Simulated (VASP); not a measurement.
Given:

```xyz
3
Lattice="-0.0223 2.9714 2.9714 2.9714 -0.0223 2.9714 2.9491 2.9491 0.0000" Properties=species:S:1:pos:R:3 pbc="T T T"
Al     1.4746     1.4746     1.4857
Al     4.4237     4.4237     4.4571
Pt     0.0000     0.0000     0.0000
```

Level of theory: PBE GGA, VASP's PBE PAW potentials (set 64) (plane waves; VASP). Numerical set-up: 480 eV cut-off, 8×8×8 Γ-centred mesh, first-order Methfessel-Paxton smearing of 0.10 eV, potentials Al Pt.

Unless said otherwise, spin-orbit coupling is left out, though it shifts the bands of the heavy elements here.

Q: What does the run give for the energy per atom (σ→0), largest force, band gap (on the k-mesh) with the smallest direct gap where there is one?

A: 
```
Item                                                         Value
------------------------  ----------------------------------------
band gap (on the k-mesh)  none (metal, semimetal or under 0.01 eV)
energy per atom (σ→0)                               -5.412 eV/atom
largest force                                           0.125 eV/Å
```

Total energies compare only between runs with the same potentials, cut-off and functional.

The compound is PtAl2 in the fluorite structure. This cell was strained or had an atom moved on purpose.
